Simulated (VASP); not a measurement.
# CaSiBH (P3m1) in VASP: single point with PBEsol

Aim: the single point of CaSiBH with PBEsol.

Program: VASP 6.6.1. These are calculated values, not measurements. Logs are shortened: lines on timing, memory, paths and dates and some standing lists are left out, and cuts for length are marked.

## 1. The structure

It takes space group P3m1 (No. 156, trigonal). The conventional cell has a = 3.984 Å, b = 3.984 Å, c = 4.518 Å, α = 90.00°, β = 90.00°, γ = 120.00°. Ca (site symmetry 3m) is surrounded by 3 H at 2.33 Å. Around B (site symmetry 3m) lie 1 H at 1.69 Å. Si (site symmetry 3m) is surrounded by 3 B at 2.35 Å. H (site symmetry 3m) has 1 B at 1.69 Å as nearest neighbours.

The cell was built by a generator and needn't be a form met in nature.

## 2. Single point, PBEsol

INCAR reads:

```
SYSTEM = CaSiBH
PREC     = Accurate       ! precision mode
ENCUT    = 520            ! plane-wave cutoff, eV
EDIFF    = 1E-7           ! SCF threshold, eV
ISMEAR   = 0              ! smearing method
SIGMA    = 0.1            ! smearing width, eV
LREAL    = .FALSE.        ! projectors in reciprocal space
LASPH    = .TRUE.         ! aspherical terms in the spheres
NELM     = 80             ! most SCF steps
ALGO     = Normal         ! electronic algorithm
ISIF     = 2              ! what is computed and relaxed
LWAVE    = .FALSE.        ! write WAVECAR
LCHARG   = .FALSE.        ! write CHGCAR
GGA      = PS             ! functional
NBANDS   = 17             ! bands
```

KPOINTS reads:

```
regular mesh
0
G
  6 6 4
  0 0 0
```

POSCAR reads:

```
CaSiBH
1.0
    3.9839600000      0.0000000000      0.0000000000
   -1.9919800000      3.4502100000      0.0000000000
    0.0000000000      0.0000000000      4.5175600000
Ca B Si H
1 1 1 1
Direct
    0.0000000000      0.0000000000      0.9999210000
    0.6666666700      0.3333333300      0.4571120000
    0.3333333300      0.6666666700      0.5658920000
    0.6666666700      0.3333333300      0.0837750000
```

Potentials or basis: VASP PAW PBE potentials, release 64 (Ca_sv, B, Si, H).

Run with:

```console
cat potpaw_PBE.64/Ca_sv/POTCAR potpaw_PBE.64/B/POTCAR potpaw_PBE.64/Si/POTCAR potpaw_PBE.64/H/POTCAR > POTCAR
mpirun -np 1 vasp_std > vasp.out
```

OUTCAR:

```text
SYSTEM = CaSiBH
   PREC = Accurate
   ENCUT = 520
   EDIFF = 1E-7
   ISMEAR = 0
   LREAL = .FALSE.
   LASPH = .TRUE.
   NELM = 80
   ISIF = 2
   GGA = PS

 ion  position               nearest neighbor table
   1  0.000  0.000  1.000-   3 3.02   3 3.02   3 3.02
   2  0.667  0.333  0.457-   3 2.35   3 2.35   3 2.35
   3  0.333  0.667  0.566-   2 2.35   2 2.35   2 2.35   1 3.02   1 3.02   1 3.02
   4  0.667  0.333  0.084-

  LATTYP: Found a hexagonal cell.
 ALAT       =     3.9839600000
 C/A-ratio  =     1.1339370877

  Lattice vectors:

 A1 = (   3.9839600000,   0.0000000000,   0.0000000000)
 A2 = (  -1.9919800000,   3.4502100000,   0.0000000000)
 A3 = (   0.0000000000,   0.0000000000,   4.5175600000)

Analysis of symmetry for initial positions (statically):
=====================================================================
 Subroutine PRICEL returns:
 Original cell was already a primitive cell.

 Routine SETGRP: Setting up the symmetry group for a
 hexagonal supercell.

 Subroutine GETGRP returns: Found  6 space group operations
 (whereof  6 operations were pure point group operations)
 out of a pool of 24 trial point group operations.

The static configuration has the point symmetry C_3v.

Analysis of symmetry for dynamics (positions and initial velocities):
=====================================================================
 Subroutine PRICEL returns:
 Original cell was already a primitive cell.

 Routine SETGRP: Setting up the symmetry group for a
 hexagonal supercell.

 Subroutine GETGRP returns: Found  6 space group operations
 (whereof  6 operations were pure point group operations)
 out of a pool of 24 trial point group operations.

The dynamic configuration has the point symmetry C_3v.

 Subroutine INISYM returns: Found  6 space group operations
 (whereof  6 operations are pure point group operations),
 and found     1 'primitive' translations

----------------------------------------------------------------------------------------

                                     Primitive cell

  volume of cell :      62.0961

  direct lattice vectors                    reciprocal lattice vectors
     3.983960000  0.000000000  0.000000000     0.251006536  0.144918715  0.000000000
    -1.991980000  3.450210000  0.000000000     0.000000000  0.289837430  0.000000000
     0.000000000  0.000000000  4.517560000     0.000000000  0.000000000  0.221358432

  length of vectors
     3.983960000  3.983959508  4.517560000     0.289837394  0.289837430  0.221358432

  position of ions in fractional coordinates (direct lattice)
     0.000000000  0.000000000  0.999921000
     0.666666670  0.333333330  0.457112000
     0.333333330  0.666666670  0.565892000
     0.666666670  0.333333330  0.083775000

  ion indices of the primitive-cell ions
   primitive index   ion index
                 1           1
                 2           2
                 3           3
                 4           4

----------------------------------------------------------------------------------------

 KPOINTS: regular mesh

Automatic generation of k-mesh.
 Grid dimensions read from file:
 generate k-points for:    6    6    4

 Generating k-lattice:

  Cartesian coordinates                     Fractional coordinates (reciprocal lattice)
     0.041834423  0.024153119  0.000000000     0.166666667  0.000000000  0.000000000
     0.000000000  0.048306238  0.000000000     0.000000000  0.166666667  0.000000000
     0.000000000  0.000000000  0.055339608     0.000000000  0.000000000  0.250000000

  Length of vectors
     0.048306232  0.048306238  0.055339608

  Shift w.r.t. Gamma in fractional coordinates (k-lattice)
     0.000000000  0.000000000  0.000000000

 Subroutine IBZKPT returns following result:
 ===========================================

 Found     24 irreducible k-points:

 Following reciprocal coordinates:
            Coordinates               Weight
  0.000000  0.000000  0.000000      1.000000
  0.166667  0.000000  0.000000      6.000000
  0.333333  0.000000  0.000000      6.000000
  0.500000  0.000000  0.000000      3.000000
  0.166667  0.166667  0.000000      6.000000
  0.333333  0.166667  0.000000     12.000000
[... 16 lines left out ...]
  0.333333  0.166667  0.500000     12.000000
  0.333333  0.333333  0.500000      2.000000
   k-points           NKPTS =     24   k-points in BZ     NKDIM =     24   number of bands    NBANDS=     17
   number of dos      NEDOS =    301   number of ions     NIONS =      4
   total plane-waves  NPLWV =  32400
   dimension x,y,z NGX =    30 NGY =   30 NGZ =   36
   dimension x,y,z NGXF=    60 NGYF=   60 NGZF=   72
   ions per type =               1   1   1   1
   NGX,Y,Z   is equivalent  to a cutoff of  12.52, 12.52, 13.25 a.u.
   NGXF,Y,Z  is equivalent  to a cutoff of  25.04, 25.04, 26.50 a.u.
 SYSTEM =  CaSiBH
   PREC   = accura    normal or accurate (medium, high low for compatibility)
   ISTART =      0    job   : 0-new  1-cont  2-samecut
   ICHARG =      2    charge: 1-file 2-atom 10-const
   ISPIN  =      1    spin polarized calculation?
   LNONCOLLINEAR =      F non collinear calculations
   LSORBIT =      F    spin-orbit coupling
   LASPH  =      T    aspherical Exc in radial PAW
   ENCUT  =  520.0 eV  38.22 Ry    6.18 a.u.   7.41  7.41  8.40*2*pi/ulx,y,z
   NELM   =     80;   NELMIN=  2; NELMDL= -5     # of ELM steps
   EDIFF  = 0.1E-06   stopping-criterion for ELM
   LREAL  =      F    real-space projection
   EDIFFG = 0.1E-05   stopping-criterion for IOM
   NSW    =      0    number of steps for IOM
   IBRION =     -1    ionic relax: 0-MD 1-quasi-New 2-CG
   NFREE  =      0    steps in history (QN), initial steepest desc. (CG)
   ISIF   =      2    stress and relaxation
   ISYM   =      2    0-nonsym 1-usesym 2-fastsym
   POTIM  = 0.5000    time-step for ionic-motion
   TEBEG  =    0.0;   TEEND  =   0.0 temperature during run
   PSTRESS=    0.0 pullay stress
   NELECT =      18.0000    total number of electrons
   NUPDOWN=      -1.0000    fix difference up-down
   EMIN   =  10.00;   EMAX   =-10.00  energy-range for DOS
   EFERMI =   0.00;   METHOD = LEGACY
   ISMEAR =     0;   SIGMA  =   0.10  broadening in eV -4-tet -1-fermi 0-gaus
   EFERMI_NEDOS =   21; number of points for ismear=-14 and -15
   IALGO  =     38    algorithm
   IMIX   =      4    mixing-type and parameters
     AMIX     =   0.40;   BMIX     =  1.00
     AMIX_MAG =   1.60;   BMIX_MAG =  1.00
  volume/ion in A,a.u.               =      15.52       104.76
  Fermi-wavevector in a.u.,A,eV,Ry     =   1.083455  2.047433 15.971534  1.173875
  Thomas-Fermi vector in A             =   2.219521
   LORBIT       =      0    0 simple, 1 ext, 2 COOP (PROOUT), +10 PAW based schemes
   GGA     = PS    functional components
   LHFCALC =     F    Hartree Fock is set to
   AEXX    =    0.0000 exact exchange contribution
   IVDW    =     0    specifies the selected vdW correction
   LEPSILON=     F    determine dielectric tensor
   LRPA    =     F    only Hartree local field effects (RPA)
 non-spin polarized calculation
 Gauss-broadening in eV      SIGMA  =   0.10
  energy-cutoff  :      520.00
  volume of cell :       62.10
 maximum number of plane-waves:      1696
 NGX is ok and might be reduce to    30
   NGX = 15   NGY = 15   NGZ = 17

 number of electron      18.0000002 magnetization

 Free energy of the ion-electron system (eV)
  ---------------------------------------------------
  ext. energy  EPLUGINS =         0.00000000
  ---------------------------------------------------
  free energy    TOTEN  =       -18.28437881 eV

  energy without entropy =      -18.28330497  energy(sigma->0) =      -18.28384189

 E-fermi :   4.0582     XC(G=0):  -9.6765

 val. band max:        3.7950965111   @ k =   0.0000   0.1667   0.2500
 cond. band min:       4.0885956065   @ k =   0.5000   0.0000   0.0000
 fundamental gap:      0.2934990954
 Fermi energy:         4.0581773272

 k-point     1 :       0.0000    0.0000    0.0000
  band No.  band energies     occupation
      1     -36.5332      2.00000
      2     -17.7102      2.00000
      3     -17.5743      2.00000
      4     -17.5743      2.00000
      5      -6.3047      2.00000
      6      -0.2051      2.00000
[... 9 lines left out ...]
     16       8.2270      0.00000
     17       8.2270      0.00000

 k-point     2 :       0.1667    0.0000    0.0000
  band No.  band energies     occupation
      1     -36.5310      2.00000
      2     -17.7054      2.00000
      3     -17.6069      2.00000
      4     -17.5811      2.00000
      5      -5.9927      2.00000
      6      -0.4725      2.00000
[... 9 lines left out ...]
     16       8.8508      0.00000
     17       8.9400      0.00000

 k-point     3 :       0.3333    0.0000    0.0000
  band No.  band energies     occupation
      1     -36.5265      2.00000
      2     -17.6959      2.00000
      3     -17.6707      2.00000
      4     -17.5945      2.00000
      5      -5.1143      2.00000
      6      -1.7697      2.00000
[... 9 lines left out ...]
     16       9.8899      0.00000
     17      10.1244      0.00000

 k-point     4 :       0.5000    0.0000    0.0000
  band No.  band energies     occupation
      1     -36.5242      2.00000
      2     -17.7026      2.00000
      3     -17.6905      2.00000
      4     -17.6012      2.00000
      5      -4.1697      2.00000
      6      -3.0100      2.00000
[... 9 lines left out ...]
     16      10.2916      0.00000
     17      11.0094      0.00000
[... 343 lines left out ...]
      1     -36.5268      2.00000
      2     -17.7248      2.00000
      3     -17.6443      2.00000
      4     -17.5948      2.00000
      5      -4.8908      2.00000
      6      -1.8969      2.00000
[... 9 lines left out ...]
     16       9.5354      0.00000
     17       9.9838      0.00000

 k-point    23 :       0.3333    0.1667    0.5000
  band No.  band energies     occupation
      1     -36.5235      2.00000
      2     -17.7147      2.00000
      3     -17.6801      2.00000
      4     -17.6148      2.00000
      5      -4.0396      2.00000
      6      -2.2478      2.00000
[... 9 lines left out ...]
     16       9.3211      0.00000
     17      10.1229      0.00000

 k-point    24 :       0.3333    0.3333    0.5000
  band No.  band energies     occupation
      1     -36.5223      2.00000
      2     -17.7113      2.00000
      3     -17.6645      2.00000
      4     -17.6491      2.00000
      5      -3.1479      2.00000
      6      -3.1050      2.00000
[... 9 lines left out ...]
     16       9.5710      0.00000
     17      10.4297      0.00000

------------------------ aborting loop because EDIFF is reached ----------------------------------------

  FORCE on cell =-STRESS in cart. coord.  units (eV):
  Direction    XX          YY          ZZ          XY          YZ          ZX
  --------------------------------------------------------------------------------------
  -------------------------------------------------------------------------------------
  Total       -7.0197862     -7.0197839     -4.0894311      0.0000000      0.0000000     -0.0000000
  in kB     -181.1215146   -181.1214551   -105.5137490      0.0000000      0.0000000     -0.0000000
  external PRESSURE =    -155.9189062 kB  Pullay stress =       0.0000000 kB

 VOLUME and BASIS-vectors are now :
 -----------------------------------------------------------------------------
  energy-cutoff  :      520.00
  volume of cell :       62.10
      direct lattice vectors                 reciprocal lattice vectors
     3.983960000  0.000000000  0.000000000     0.251006536  0.144918715  0.000000000
    -1.991980000  3.450210000  0.000000000     0.000000000  0.289837430  0.000000000
     0.000000000  0.000000000  4.517560000     0.000000000  0.000000000  0.221358432

 POSITION                                       TOTAL-FORCE (eV/Angst)
 -----------------------------------------------------------------------------------
      0.00000      0.00000      4.51720        -0.000000      0.000000      0.632388
      1.99198      1.15007      2.06503         0.000000     -0.000000     -1.459355
     -0.00000      2.30014      2.55645        -0.000000     -0.000000     -0.708332
      1.99198      1.15007      0.37846         0.000000      0.000000      1.535300
 -----------------------------------------------------------------------------------
    total drift:                               -0.000002      0.000001      0.000038

  FREE ENERGIE OF THE ION-ELECTRON SYSTEM (eV)
  ---------------------------------------------------
  free  energy   TOTEN  =       -18.2843788134 eV

  energy  without entropy=      -18.2833049687  energy(sigma->0) =      -18.28384189
```

Wall time 12 s (1 thread of Intel Xeon 6975P-C (Granite Rapids), shared host); peak memory 0.19 GiB.

What came out:

```yaml
Free_energy: -18.2844 eV
Pressure: -15.6 GPa
Largest_force: 1.535 eV/Å
Band_gap_on_the_k_mesh: none (metal or under the smearing width)
```

Forces in eV/Å, atoms in the order of the input:
```
Ca   0.000  0.000  0.632
B    0.000  0.000 -1.459
Si   0.000  0.000 -0.708
H    0.000  0.000  1.535
```

Caveat: so large a pressure means that the cell lies far from this level's equilibrium, or that cutoff or potentials fall short; the potentials were made for another functional, which shifts forces and pressure.
